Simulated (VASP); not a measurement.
Output of a VASP run:

OUTCAR:
```
 ion  position               nearest neighbor table
   1  0.000  0.000  0.000-   3 2.00   6 2.00   5 2.04   4 2.04   4 2.04   5 2.04
   2  0.500  0.500  0.500-   4 2.00   5 2.00   3 2.04   6 2.04   3 2.04   6 2.04
   3  0.308  0.308  0.000-   1 2.00   2 2.04   2 2.04
   4  0.808  0.192  0.500-   2 2.00   1 2.04   1 2.04
   5  0.192  0.808  0.500-   2 2.00   1 2.04   1 2.04
   6  0.692  0.692  0.000-   1 2.00   2 2.04   2 2.04
  LATTYP: Found a simple tetragonal cell.
 ALAT       =     4.5858993605
 C/A-ratio  =     0.7044134731
 Subroutine PRICEL returns:
 Original cell was already a primitive cell.
 Subroutine GETGRP returns: Found 16 space group operations
The static configuration has the point symmetry D_2h.
 The point group associated with its full space group is D_4h.
The dynamic configuration has the point symmetry D_2h.
 Subroutine INISYM returns: Found 16 space group operations
 Subroutine IBZKPT returns following result:
 Found     50 irreducible k-points:

 Following reciprocal coordinates:
            Coordinates               Weight
  0.000000  0.000000  0.000000      1.000000
  0.142857  0.000000  0.000000      4.000000
  0.285714  0.000000  0.000000      4.000000
  0.428571  0.000000  0.000000      4.000000
  0.142857  0.142857  0.000000      4.000000
  0.285714  0.142857  0.000000      8.000000
  0.428571  0.142857  0.000000      8.000000
  0.285714  0.285714  0.000000      4.000000
  0.428571  0.285714  0.000000      8.000000
  0.428571  0.428571  0.000000      4.000000
  0.000000  0.000000  0.111111      2.000000
  0.142857  0.000000  0.111111      8.000000
  0.285714  0.000000  0.111111      8.000000
  0.428571  0.000000  0.111111      8.000000
  0.142857  0.142857  0.111111      8.000000
  0.285714  0.142857  0.111111     16.000000
  0.428571  0.142857  0.111111     16.000000
  0.285714  0.285714  0.111111      8.000000
  0.428571  0.285714  0.111111     16.000000
  0.428571  0.428571  0.111111      8.000000
  0.000000  0.000000  0.222222      2.000000
  0.142857  0.000000  0.222222      8.000000
  0.285714  0.000000  0.222222      8.000000
  0.428571  0.000000  0.222222      8.000000
  0.142857  0.142857  0.222222      8.000000
  0.285714  0.142857  0.222222     16.000000
  0.428571  0.142857  0.222222     16.000000
  0.285714  0.285714  0.222222      8.000000
  0.428571  0.285714  0.222222     16.000000
  0.428571  0.428571  0.222222      8.000000
  0.000000  0.000000  0.333333      2.000000
  0.142857  0.000000  0.333333      8.000000
  0.285714  0.000000  0.333333      8.000000
  0.428571  0.000000  0.333333      8.000000
  0.142857  0.142857  0.333333      8.000000
  0.285714  0.142857  0.333333     16.000000
  0.428571  0.142857  0.333333     16.000000
  0.285714  0.285714  0.333333      8.000000
  0.428571  0.285714  0.333333     16.000000
  0.428571  0.428571  0.333333      8.000000
   k-points           NKPTS =     50   k-points in BZ     NKDIM =     50   number of bands    NBANDS=     25
   number of dos      NEDOS =    301   number of ions     NIONS =      6
   total plane-waves  NPLWV =  31104
   dimension x,y,z NGX =    36 NGY =   36 NGZ =   24
   dimension x,y,z NGXF=    72 NGYF=   72 NGZF=   48
   ions per type =               2   4
   PREC   = accura    normal or accurate (medium, high low for compatibility)
   ISTART =      0    job   : 0-new  1-cont  2-samecut
   ICHARG =      2    charge: 1-file 2-atom 10-const
   ISPIN  =      1    spin polarized calculation?
   LNONCOLLINEAR =      F non collinear calculations
   LSORBIT =      F    spin-orbit coupling
   INIWAV =      1    electr: 0-lowe 1-rand  2-diag
   ENCUT  =  520.0 eV  38.22 Ry    6.18 a.u.   8.53  8.53  6.01*2*pi/ulx,y,z
   NELM   =    100;   NELMIN=  2; NELMDL= -5     # of ELM steps
   EDIFF  = 0.1E-06   stopping-criterion for ELM
   LREAL  =      F    real-space projection
   NLSPLINE    = F    spline interpolate recip. space projectors
...
```

### OSZICAR
```
...
DAV:   4    -0.395813571242E+02   -0.29171E+01   -0.28547E+01  3092   0.340E+01
DAV:   5    -0.396824907119E+02   -0.10113E+00   -0.10103E+00  3447   0.662E+00    0.443E+01
DAV:   6    -0.300567858311E+02    0.96257E+01   -0.80534E+01  3750   0.735E+01    0.217E+01
DAV:   7    -0.287083723352E+02    0.13484E+01   -0.10459E+01  3791   0.379E+01    0.133E+01
DAV:   8    -0.286253758730E+02    0.82996E-01   -0.10420E+00  3990   0.113E+01    0.206E+00
DAV:   9    -0.286206005993E+02    0.47753E-02   -0.37804E-02  3165   0.180E+00    0.820E-01
DAV:  10    -0.286165259364E+02    0.40747E-02   -0.14460E-02  3840   0.150E+00    0.163E-01
DAV:  11    -0.286163083128E+02    0.21762E-03   -0.19115E-03  3106   0.315E-01    0.413E-02
DAV:  12    -0.286163210167E+02   -0.12704E-04   -0.80203E-05  3229   0.111E-01    0.318E-02
DAV:  13    -0.286163187414E+02    0.22753E-05   -0.20494E-05  3442   0.460E-02    0.547E-03
DAV:  14    -0.286163184141E+02    0.32723E-06   -0.72670E-07  3514   0.706E-03    0.131E-03
DAV:  15    -0.286163182148E+02    0.19929E-06   -0.46699E-08  1836   0.317E-03    0.411E-04
DAV:  16    -0.286163181776E+02    0.37282E-07   -0.14839E-08  1691   0.107E-03
   1 F= -.28616318E+02 E0= -.28615382E+02  d E =-.286163E+02
       N       E                     dE             d eps       ncg     rms          rms(c)
DAV:   1    -0.286212501791E+02   -0.49320E-02   -0.51376E-01  2514   0.560E+00    0.598E-01
DAV:   2    -0.286186805108E+02    0.25697E-02   -0.14881E-02  3354   0.113E+00    0.348E-01
DAV:   3    -0.286172233428E+02    0.14572E-02   -0.25726E-03  3328   0.400E-01    0.104E-01
DAV:   4    -0.286171913956E+02    0.31947E-04   -0.45458E-04  3174   0.167E-01    0.328E-02
DAV:   5    -0.286171874768E+02    0.39188E-05   -0.32063E-05  3506   0.617E-02    0.132E-02
DAV:   6    -0.286171869317E+02    0.54508E-06   -0.35420E-06  3318   0.169E-02    0.467E-03
DAV:   7    -0.286171870409E+02   -0.10917E-06   -0.40283E-07  2524   0.550E-03    0.193E-03
DAV:   8    -0.286171870891E+02   -0.48271E-07   -0.38311E-08  1548   0.199E-03
   2 F= -.28617187E+02 E0= -.28616218E+02  d E =-.868912E-03
       N       E                     dE             d eps       ncg     rms          rms(c)
DAV:   1    -0.286181727599E+02   -0.98572E-03   -0.69200E-02  2509   0.206E+00    0.219E-01
DAV:   2    -0.286178323504E+02    0.34041E-03   -0.20024E-03  3382   0.415E-01    0.127E-01
DAV:   3    -0.286176374197E+02    0.19493E-03   -0.34332E-04  3318   0.146E-01    0.384E-02
DAV:   4    -0.286176330355E+02    0.43842E-05   -0.61196E-05  3216   0.622E-02    0.126E-02
DAV:   5    -0.286176322310E+02    0.80450E-06   -0.44860E-06  3518   0.236E-02    0.499E-03
DAV:   6    -0.286176321871E+02    0.43956E-07   -0.47881E-07  2762   0.607E-03
   3 F= -.28617632E+02 E0= -.28616675E+02  d E =-.131401E-02
       N       E                     dE             d eps       ncg     rms          rms(c)
DAV:   1    -0.286178745510E+02   -0.24232E-03   -0.13502E-01  2503   0.286E+00    0.130E-01
DAV:   2    -0.286179995827E+02   -0.12503E-03   -0.26811E-03  3260   0.461E-01    0.805E-02
DAV:   3    -0.286179633715E+02    0.36211E-04   -0.62867E-05  3352   0.593E-02    0.425E-02
DAV:   4    -0.286179547283E+02    0.86432E-05   -0.17844E-05  3271   0.323E-02    0.994E-03
DAV:   5    -0.286179548654E+02   -0.13710E-06   -0.14832E-06  3289   0.119E-02    0.304E-03
DAV:   6    -0.286179548360E+02    0.29386E-07   -0.65513E-08  1394   0.346E-03
   4 F= -.28617955E+02 E0= -.28616982E+02  d E =-.322649E-03
```

### OUTCAR
```
------------------------ aborting loop because EDIFF is reached ----------------------------------------
  FORCE on cell =-STRESS in cart. coord.  units (eV):
  Direction    XX          YY          ZZ          XY          YZ          ZX
  --------------------------------------------------------------------------------------
  Total        3.1082464      3.1082464      3.1187292      0.0000000      0.0000000      0.0000000
  in kB       73.3035175     73.3035175     73.5507393      0.0000000      0.0000000      0.0000000
  external PRESSURE =      73.3859248 kB  Pullay stress =       0.0000000 kB
  volume of cell :       67.94
      direct lattice vectors                 reciprocal lattice vectors
     4.577066272  0.000000000  0.000000000     0.218480560 -0.000000000  0.000000000
     0.000000000  4.577066272  0.000000000    -0.000000000  0.218480560  0.000000000
     0.000000000  0.000000000  3.242849635     0.000000000  0.000000000  0.308370758
  FREE ENERGIE OF THE ION-ELECTRON SYSTEM (eV)
  ---------------------------------------------------
  free  energy   TOTEN  =       -28.6179548360 eV

  energy  without entropy=      -28.6150354141  energy(sigma->0) =      -28.61698170

 reached required accuracy - stopping structural energy minimisation
```
(Selected blocks of OUTCAR.)

**POSCAR**
```
IrO2
1
    4.5858993605     0.0000000000     0.0000000000
    0.0000000000     4.5858993605     0.0000000000
    0.0000000000     0.0000000000     3.2303692956
Ir O
2 4
Direct
  0.0000000000   0.0000000000   0.0000000000
  0.5000000000   0.5000000000   0.5000000000
  0.3081221549   0.3081221549   0.0000000000
  0.8081221549   0.1918778451   0.5000000000
  0.1918778451   0.8081221549   0.5000000000
  0.6918778451   0.6918778451   0.0000000000
```

Q: Reconstruct the remaining input files.

A: Several could match; the one computed here: the input of the run itself, vdW-DF2, plane waves, VASP's PBE PAW potentials (set 64).

KPOINTS:
```
K-points
0
gamma
7 7 9
0 0 0
```

**INCAR**
```
SYSTEM  =  IrO2
PREC  =  Accurate; ENCUT  =  520; LREAL  =  F
LASPH  =  T
EDIFF  =  1E-7; NELM  =  100; ALGO  =  Normal
LMAXMIX  =  6
ISMEAR  =  1; SIGMA  =  0.1
GGA  =  ML; LUSE_VDW  =  T; AGGAC  =  0.0
ZAB_VDW  =  -1.8867
IBRION  =  2; NSW  =  30; ISIF  =  4
EDIFFG  =  -0.01
LWAVE  =  F; LCHARG  =  F
```

POTCAR, in this order: Ir O (PBE.64 set). Program: vasp_std.

The compound is IrO2 in the rutile structure. This cell is one point of a volume scan, at 0.97 of the reference volume. Symmetry was kept, so distortions that lower it aren't found.
